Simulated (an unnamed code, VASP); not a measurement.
# GeF2 (1T-GeF2, 1 layer): VASP beside the unnamed code, part 2 of 2

One calculation is typed for both programs; each brings its own data sets. How far apart do they land? Of the first pair: The structure shown is the start of the unnamed-code relaxation below; VASP solves that cell, so the two are compared at the walk's first step.

VASP 6.6.1 and the unnamed code.

So far: Starting point; the unnamed code: relaxation, PBE; VASP: single point, PBE, start cell, pair 1.

### Step 3. VASP: single point, PBE, start cell, pair 1 (continued)

Level of this step: PBE; plane waves and PAW (F, Ge_d) (VASP).

Numbers of over 12 decimals in the logs are rounded to 6 here.

From OUTCAR (step 3):

```text
ion  position               nearest neighbor table
   1  0.667  0.333  0.446-   3 1.73   3 1.73   3 1.73
   2  0.333  0.667  0.554-   3 1.73   3 1.73   3 1.73
   3  0.000  0.000  0.500-   1 1.73   2 1.73   1 1.73   2 1.73   1 1.73   2 1.73

  LATTYP: Found a hexagonal cell.
 ALAT       =     2.4130400000
 C/A-ratio  =     7.8951534164

 Subroutine GETGRP returns: Found 12 space group operations
 (whereof 12 operations were pure point group operations)

The static configuration has the point symmetry D_3d.

 Found     19 irreducible k-points:

   k-points           NKPTS =     19   k-points in BZ     NKDIM =     19   number of bands    NBANDS=     20

   dimension x,y,z NGX =    18 NGY =   18 NGZ =  144
   dimension x,y,z NGXF=    36 NGYF=   36 NGZF=  288

   ENCUT  =  520.0 eV  38.22 Ry    6.18 a.u.   4.49  4.49 35.42*2*pi/ulx,y,z

   NELECT =      28.0000    total number of electrons

 k-points in reciprocal lattice and weights: Automatic mesh
   0.00000000  0.00000000  0.00000000       0.007
   0.08333333 -0.00000000  0.00000000       0.042
   0.16666667 -0.00000000  0.00000000       0.042
   0.25000000 -0.00000000  0.00000000       0.042
   0.33333333 -0.00000000  0.00000000       0.042
   0.41666667  0.00000000  0.00000000       0.042
   0.50000000 -0.00000000  0.00000000       0.021
   0.08333333  0.08333333  0.00000000       0.042
   0.16666667  0.08333333  0.00000000       0.083
[...]
0.33333333  0.25000000  0.00000000       0.083
   0.33333333  0.33333333  0.00000000       0.014

 dipolmoment           0.000000      0.000000      0.000000 electrons x Angstroem

 average (electrostatic) potential at core
       1 -85.5417       2 -85.5417       3 -82.5236

 E-fermi :   2.4323

 k-point     1 :       0.0000    0.0000    0.0000
  band No.  band energies     occupation
    ...
     11      -9.9465      2.00000
     12      -9.5025      2.00000
     13      -9.5025      2.00000
     14      -2.0164      2.00000
     15       1.7710      2.00000
     16       2.5452      0.18926
     17       2.8503      0.00047
     18       3.8870      0.00000
     19       4.5128      0.00000
     20       5.7181      0.00000

 k-point     2 :       0.0833   -0.0000    0.0000
  band No.  band energies     occupation
    ...
     11     -10.1054      2.00000
     12      -9.8873      2.00000
     13      -9.5095      2.00000
     14      -1.6148      2.00000
     15       2.1399      1.99425
     16       2.7580      0.00296
     17       3.2163      0.00000
     18       4.1131      0.00000
     19       4.7463      0.00000
     20       5.9239      0.00000

 k-point     3 :       0.1667   -0.0000    0.0000
  band No.  band energies     occupation
    ...
     10     -10.8674      2.00000
     11     -10.6678      2.00000
     12     -10.4945      2.00000
     13      -9.5650      2.00000
     14      -0.7005      2.00000
     15       2.9750      0.00004
     16       3.3815      0.00000
     17       4.2781      0.00000
     18       4.7888      0.00000
     19       5.4376      0.00000
    ...

  Total       44.7552110     44.7552135     44.2675365      0.0000000      0.0000000      0.0000000
  in kB      746.3961836    746.3962262    738.2630886      0.0000000      0.0000000      0.0000000
  external PRESSURE =     743.6851661 kB  Pullay stress =       0.0000000 kB

  energy-cutoff  :      520.00
  volume of cell :       96.07
      direct lattice vectors                 reciprocal lattice vectors
     2.413040000  0.000000000  0.000000000     0.414415012  0.239262612  0.000000000
    -1.206520000  2.089754000  0.000000000     0.000000000  0.478525224  0.000000000
     0.000000000  0.000000000 19.051321000     0.000000000  0.000000000  0.052489798

 POSITION                                       TOTAL-FORCE (eV/Angst)
 -----------------------------------------------------------------------------------
      1.20652      0.69658      8.50000         0.000000     -0.000000    -21.655619
     -0.00000      1.39317     10.55132        -0.000000      0.000000     21.655619
      0.00000      0.00000      9.52566        -0.000000      0.000000      0.000000
 -----------------------------------------------------------------------------------
    total drift:                                0.000000      0.000000      0.000000

  FREE ENERGIE OF THE ION-ELECTRON SYSTEM (eV)
  ---------------------------------------------------
  free  energy   TOTEN  =         2.0391455552 eV

  energy  without entropy=        2.0490311203  energy(sigma->0) =        2.04408834

 vacuum level on the upper side and lower side of the slab         4.108         4.108

 total charge
# of ion       s       p       d       tot
------------------------------------------
    1        1.827   4.532   0.000   6.359
    2        1.827   4.532   0.000   6.359
    3        1.385   1.477  10.756  13.619
--------------------------------------------------
tot          5.039  10.542  10.756  26.337

[... 3 further parts left out ...]
```

### Step 4. Side by side

Known differences besides the potentials themselves: the cutoff is 420 eV in the unnamed code and 520 eV in VASP. Total energies have different zeros and are not compared.

Forces (eV/Å; atoms numbered as in POSCAR):

```tsv
atom	unnamed code x, y, z	VASP x, y, z
F1	0.000, 0.000, -21.392	0.000, 0.000, -21.656
F2	0.000, 0.000, 21.392	0.000, 0.000, 21.656
Ge3	0.000, 0.000, 0.000	0.000, 0.000, 0.000
```

The forces differ by 124 meV/Å r.m.s., which is 1.2 % of the r.m.s. force of 10.209 eV/Å (both taken over all components). Where the cell holds vacuum, a pressure given here is an average over it and none of the material.

### Step 5. The unnamed code: relaxation, PBE

This run makes the geometry at which the two programs are then compared.

The structure compared here is the end of the unnamed-code relaxation.

This is the run of step 2 again, met here at its other cell.

### Step 6. VASP: single point, PBE, cell relaxed in part, pair 2

The same cell, functional, mesh and smearing now go to VASP, with its own data sets.

INCAR reads:

```
SYSTEM = GeF2
PREC = Accurate
ENCUT = 600
EDIFF = 1E-06
NELM = 120
ISMEAR = -1
SIGMA = 0.05
LREAL = .FALSE.
ALGO = Normal
GGA = PE
NBANDS = 20
LORBIT = 11
LWAVE = .FALSE.
LCHARG = .FALSE.
ISIF = 2
LDIPOL = .TRUE.
IDIPOL = 3
DIPOL = 0.5 0.5 0.5
LVHAR = .TRUE.
LASPH = .TRUE.
GGA_COMPAT = .FALSE.
EFERMI = MIDGAP
NELMDL = -8
```

POSCAR reads:

```
GeF2
1.0
    3.5875402756      0.0000000000      0.0000000000
   -1.7937701378      3.1069010158      0.0000000000
    0.0000000000      0.0000000000     19.0513208618
F Ge
2 1
Direct
    0.6666666667      0.3333333333      0.4485361432
    0.3333333333      0.6666666667      0.5514638568
    0.0000000000      0.0000000000      0.5000000000
```

KPOINTS reads:

```
Automatic mesh
0
Gamma
12 12 1
0 0 0
```

Potentials, in the order of the species: F and Ge_d (PBE family, release 64).

The run is started by

```bash
$ mpirun -np 1 vasp_std
```

The log of the run:

```text
[... set-up lines as in an earlier step ...]
 entering main loop
       N       E                     dE             d eps       ncg     rms          rms(c)
DAV:   1     0.287543750796E+03    0.28754E+03   -0.13836E+04   852   0.166E+03
DAV:   2     0.271166039731E+02   -0.26043E+03   -0.25014E+03  1064   0.414E+02
DAV:   3    -0.143212849583E+02   -0.41438E+02   -0.41275E+02   984   0.157E+02
DAV:   4    -0.154724699414E+02   -0.11512E+01   -0.11494E+01   932   0.329E+01
[...]
DAV:  20    -0.137282812413E+02   -0.20300E-05   -0.41132E-08   676   0.160E-03    0.199E-04
DAV:  21    -0.137282834421E+02   -0.22008E-05   -0.63346E-08   656   0.184E-03    0.136E-04
DAV:  22    -0.137282843296E+02   -0.88744E-06   -0.16709E-08   724   0.124E-03
   1 F= -.13728284E+02 E0= -.13728284E+02  d E =-.312279E-12
```

From OUTCAR (step 6):

```text
  Total        0.0107282      0.0107282     -0.0881421     -0.0000000      0.0000000      0.0000000
  in kB        0.0809444      0.0809444     -0.6650356     -0.0000000      0.0000000      0.0000000
  external PRESSURE =      -0.1677156 kB  Pullay stress =       0.0000000 kB

 POSITION                                       TOTAL-FORCE (eV/Angst)
 -----------------------------------------------------------------------------------
      1.79377      1.03563      8.54521         0.000000     -0.000000     -0.006620
     -0.00000      2.07127     10.50611        -0.000000      0.000000      0.006620
      0.00000      0.00000      9.52566         0.000000      0.000000      0.000000
 -----------------------------------------------------------------------------------
    total drift:                               -0.000000      0.000000      0.000000

  FREE ENERGIE OF THE ION-ELECTRON SYSTEM (eV)
  ---------------------------------------------------
  free  energy   TOTEN  =       -13.7282843296 eV

  energy  without entropy=      -13.7282843296  energy(sigma->0) =      -13.72828433

[... 1 part as in an earlier step ...]

[... 2 further parts left out ...]
[key lines of the parts left out:]
E-fermi :  -3.8356
```

### Step 7. Side by side

What differs besides the data sets and the points named for the pairs above, as far as they apply: the cutoff is 420 eV in the unnamed code and 600 eV in VASP; the unnamed code's pressure holds a Pulay correction, VASP's none. Total energies have different zeros and are not compared.

Both answers:

```tsv
quantity	unnamed code	VASP	difference
pressure (GPa)	0.02	-0.02	+0.04
gap on the k mesh (eV)	2.693	2.688	+0.005
```

The largest component of a force difference here is 10 meV/Å. A gap on the mesh is an upper bound, since the band edges may lie between its points. Where the cell holds vacuum, a pressure given here is an average over it and none of the material.

### Step 8. What came out

| Quantity | Value |
| --- | --- |
| r.m.s. force difference (single point, PBE, start cell, pair 1) | 1.2 % of the r.m.s. force |
| difference in gap on the k mesh (single point, PBE, cell relaxed in part, pair 2) | 0.0048 eV |

What this shows: The r.m.s. force difference is 1.2 % of the r.m.s. force (single point, PBE, start cell, pair 1), within the 3 % picked in this series as the mark of a large difference. How closely two codes agree says nothing of how well the functional describes the real material.

[Lines on the potential files, build, host, timing and source positions are cut from VASP's logs without a mark.]

[Logs are printed without paths, hosts, clocks, repeated set-up lines and the standing remarks that a program may print on its own settings, such as how far it seeks lower states.]

[Hosts, paths, dates, database ids (printed as entryN), source tags and the programs' standing remarks are cut or masked in the printed files.]

[VASP runs that did not converge can be left out without a line of their own.]
